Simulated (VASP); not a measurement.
Consider the following.

```
CELL_PARAMETERS angstrom
      0.00000     2.46731     2.38796
      2.49685     0.00000     2.38796
      2.49685     2.46731     0.00000
ATOMIC_POSITIONS crystal
  Y  0.00000 0.00000 0.00000
  N  0.49537 0.50463 0.50463
```

Method: PBE GGA, VASP's PBE PAW potentials (set 64) (plane waves; VASP). Run with 520 eV cut-off, 8×8×8 Γ-centred mesh, Gaussian smearing of 0.050 eV, potentials Y_sv N.

Question: Give the stress tensor in GPa (positive for a compressed cell).

Answer: 
```
-3.43   0.00   0.00
 0.00  -1.07   0.00
 0.00   0.00   7.38
```
The pressure is its mean diagonal, 0.96 GPa.

The compound is YN in the rock salt structure. The cell was not relaxed at this level, atoms are displaced from their ideal sites.
